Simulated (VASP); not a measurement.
Calculation: PBE GGA, VASP's PBE PAW potentials (set 64) (plane waves; VASP 6.6.1).

A VASP calculation is set up with these files.

### INCAR
```
GGA = PE   ! PBE
ISPIN = 2
SYSTEM = Cr
IBRION = 2
LMAXMIX = 4
EDIFFG = -0.01   ! ionic stop
NELM = 100
EDIFF = 1E-7   ! SCF stop (eV)
ENCUT = 480   ! plane-wave cut-off (eV)
ISMEAR = 1   ! Methfessel-Paxton
LCHARG = .False.
LWAVE = .False.
PREC = Accurate
LORBIT = 10
ALGO = Normal   ! blocked Davidson
LASPH = .True.   ! aspherical one-centre terms
NSW = 30   ! most ionic steps
SIGMA = 0.1
LREAL = .False.
MAGMOM = 1.0 -1.0
ISIF = 2
```

File POSCAR:
```
Cr
1
    2.8573166595     0.0000000000     0.0000000000
    0.0000000000     2.8573166595    -0.0285731666
    0.0000000000    -0.0285731666     2.8573166595
Cr
2
Direct
  0.0000000000   0.0000000000   0.0000000000
  0.5000000000   0.5000000000   0.5000000000
```

KPOINTS:
```
Automatic
0
Gamma
 12 12 12
```

POTCAR, in this order: Cr_pv (PBE.64 set). Program: vasp_std.

The resulting files:

**OUTCAR**
```
 ion  position               nearest neighbor table
   1  0.000  0.000  0.000-   2 2.46   2 2.46   2 2.46   2 2.46   2 2.49   2 2.49   2 2.49   2 2.49
  LATTYP: Found a base centered orthorhombic cell.
 ALAT       =     4.0004474121
 B/A-ratio  =     1.0202020202
 C/A-ratio  =     0.7142492739
 Subroutine PRICEL returns following result:
  LATTYP: Found a face centered orthorhombic cell.
 ALAT       =     2.8573166595
 B/A-ratio  =     1.4000714267
 C/A-ratio  =     1.4283556980
 Subroutine GETGRP returns: Found  8 space group operations
The static configuration has the point symmetry D_2h.
The dynamic configuration has the point symmetry D_2h.
The overall configuration has the point symmetry D_2h.
 Subroutine INISYM returns: Found  8 space group operations
 Subroutine IBZKPT returns following result:
 Found    301 irreducible k-points:

 Following reciprocal coordinates:
            Coordinates               Weight
  0.000000  0.000000  0.000000      1.000000
  0.083333  0.000000  0.000000      2.000000
  0.166667  0.000000  0.000000      2.000000
  0.250000  0.000000  0.000000      2.000000
  0.333333  0.000000  0.000000      2.000000
  0.416667  0.000000  0.000000      2.000000
  0.500000  0.000000  0.000000      1.000000
  0.000000  0.083333  0.000000      4.000000
  0.083333  0.083333  0.000000      8.000000
  0.166667  0.083333  0.000000      8.000000
  0.250000  0.083333  0.000000      8.000000
  0.333333  0.083333  0.000000      8.000000
  0.416667  0.083333  0.000000      8.000000
  0.500000  0.083333  0.000000      4.000000
  0.000000  0.166667  0.000000      4.000000
  0.083333  0.166667  0.000000      8.000000
  0.166667  0.166667  0.000000      8.000000
  0.250000  0.166667  0.000000      8.000000
  0.333333  0.166667  0.000000      8.000000
  0.416667  0.166667  0.000000      8.000000
  0.500000  0.166667  0.000000      4.000000
  0.000000  0.250000  0.000000      4.000000
  0.083333  0.250000  0.000000      8.000000
  0.166667  0.250000  0.000000      8.000000
  0.250000  0.250000  0.000000      8.000000
  0.333333  0.250000  0.000000      8.000000
  0.416667  0.250000  0.000000      8.000000
  0.500000  0.250000  0.000000      4.000000
  0.000000  0.333333  0.000000      4.000000
  0.083333  0.333333  0.000000      8.000000
  0.166667  0.333333  0.000000      8.000000
  0.250000  0.333333  0.000000      8.000000
  0.333333  0.333333  0.000000      8.000000
  0.416667  0.333333  0.000000      8.000000
  0.500000  0.333333  0.000000      4.000000
  0.000000  0.416667  0.000000      4.000000
  0.083333  0.416667  0.000000      8.000000
  0.166667  0.416667  0.000000      8.000000
  0.250000  0.416667  0.000000      8.000000
  0.333333  0.416667  0.000000      8.000000
   k-points           NKPTS =    301   k-points in BZ     NKDIM =    301   number of bands    NBANDS=     16
   number of dos      NEDOS =    301   number of ions     NIONS =      2
   total plane-waves  NPLWV =   8000
   dimension x,y,z NGX =    20 NGY =   20 NGZ =   20
   dimension x,y,z NGXF=    40 NGYF=   40 NGZF=   40
   ions per type =               2
   PREC   = accura    normal or accurate (medium, high low for compatibility)
   ISTART =      0    job   : 0-new  1-cont  2-samecut
   ICHARG =      2    charge: 1-file 2-atom 10-const
   ISPIN  =      2    spin polarized calculation?
   LNONCOLLINEAR =      F non collinear calculations
   LSORBIT =      F    spin-orbit coupling
   INIWAV =      1    electr: 0-lowe 1-rand  2-diag
   ENCUT  =  480.0 eV  35.28 Ry    5.94 a.u.   5.10  5.10  5.10*2*pi/ulx,y,z
...
```

**OSZICAR**
```
       N       E                     dE             d eps       ncg     rms          rms(c)
DAV:   1     0.221575978688E+03    0.22158E+03   -0.13831E+04 19304   0.174E+03
DAV:   2    -0.144602357093E+02   -0.23604E+03   -0.23433E+03 20408   0.487E+02
DAV:   3    -0.221703348800E+02   -0.77101E+01   -0.76544E+01 24968   0.100E+02
DAV:   4    -0.222770803530E+02   -0.10675E+00   -0.10667E+00 23232   0.119E+01
DAV:   5    -0.222796042076E+02   -0.25239E-02   -0.25238E-02 26800   0.143E+00    0.184E+01
DAV:   6    -0.190635208613E+02    0.32161E+01   -0.19224E+01 20624   0.528E+01    0.401E+00
DAV:   7    -0.190590521458E+02    0.44687E-02   -0.23565E-01 21104   0.695E+00    0.240E+00
DAV:   8    -0.190540763792E+02    0.49758E-02   -0.28700E-02 26248   0.157E+00    0.121E+00
DAV:   9    -0.190516313610E+02    0.24450E-02   -0.77844E-02 23880   0.206E+00    0.449E-01
DAV:  10    -0.190530570439E+02   -0.14257E-02   -0.43310E-03 27840   0.551E-01    0.347E-01
DAV:  11    -0.190569745959E+02   -0.39176E-02   -0.11407E-01 25776   0.210E+00    0.229E-01
DAV:  12    -0.190573226218E+02   -0.34803E-03   -0.44760E-03 23064   0.535E-01    0.994E-02
DAV:  13    -0.190573736205E+02   -0.50999E-04   -0.46783E-04 24800   0.208E-01    0.621E-02
DAV:  14    -0.190574211500E+02   -0.47530E-04   -0.45949E-04 24920   0.123E-01    0.334E-02
DAV:  15    -0.190574351355E+02   -0.13985E-04   -0.84747E-04 25120   0.172E-01    0.432E-03
DAV:  16    -0.190574360494E+02   -0.91390E-06   -0.10775E-05 19952   0.403E-02    0.415E-03
DAV:  17    -0.190574355935E+02    0.45593E-06   -0.15818E-06 27984   0.114E-02    0.408E-03
DAV:  18    -0.190574354557E+02    0.13781E-06   -0.80627E-08  9872   0.359E-03    0.335E-03
DAV:  19    -0.190574354246E+02    0.31045E-07   -0.12464E-07  9728   0.266E-03
   1 F= -.19057435E+02 E0= -.19057508E+02  d E =-.190574E+02  mag=    -0.0000
```

OUTCAR:
```
------------------------ aborting loop because EDIFF is reached ----------------------------------------
  FORCE on cell =-STRESS in cart. coord.  units (eV):
  Direction    XX          YY          ZZ          XY          YZ          ZX
  --------------------------------------------------------------------------------------
  Total        0.2084688      0.1839131      0.1839131      0.0000000      0.2659940      0.0000000
  in kB       14.3192427     12.6325681     12.6325681      0.0000000     18.2705151      0.0000000
  external PRESSURE =      13.1947930 kB  Pullay stress =       0.0000000 kB
  volume of cell :       23.33
      direct lattice vectors                 reciprocal lattice vectors
     2.857316659  0.000000000  0.000000000     0.349978711  0.000000000  0.000000000
     0.000000000  2.857316659 -0.028573167     0.000000000  0.350013712  0.003500137
     0.000000000 -0.028573167  2.857316659     0.000000000  0.003500137  0.350013712
 POSITION                                       TOTAL-FORCE (eV/Angst)
 -----------------------------------------------------------------------------------
      0.00000      0.00000      0.00000         0.000000      0.000000      0.000000
      1.42866      1.41437      1.41437         0.000000     -0.000000     -0.000000
 -----------------------------------------------------------------------------------
    total drift:                               -0.000000      0.000000      0.000000
  FREE ENERGIE OF THE ION-ELECTRON SYSTEM (eV)
  ---------------------------------------------------
  free  energy   TOTEN  =       -19.0574354246 eV

  energy  without entropy=      -19.0576536237  energy(sigma->0) =      -19.05750816

 total charge

# of ion       s       p       d       tot
------------------------------------------
    1        0.437   6.398   4.206  11.041
    2        0.437   6.398   4.206  11.041
--------------------------------------------------
tot          0.873  12.797   8.411  22.082

 magnetization (x)

# of ion       s       p       d       tot
------------------------------------------
    1        0.013   0.008   1.032   1.053
    2       -0.013  -0.008  -1.032  -1.053
--------------------------------------------------
tot          0.000   0.000   0.000   0.000

 reached required accuracy - stopping structural energy minimisation
```
(Selected blocks of OUTCAR.)

The compound is Cr in the bcc, AFM order structure. This cell was strained or had an atom moved on purpose.
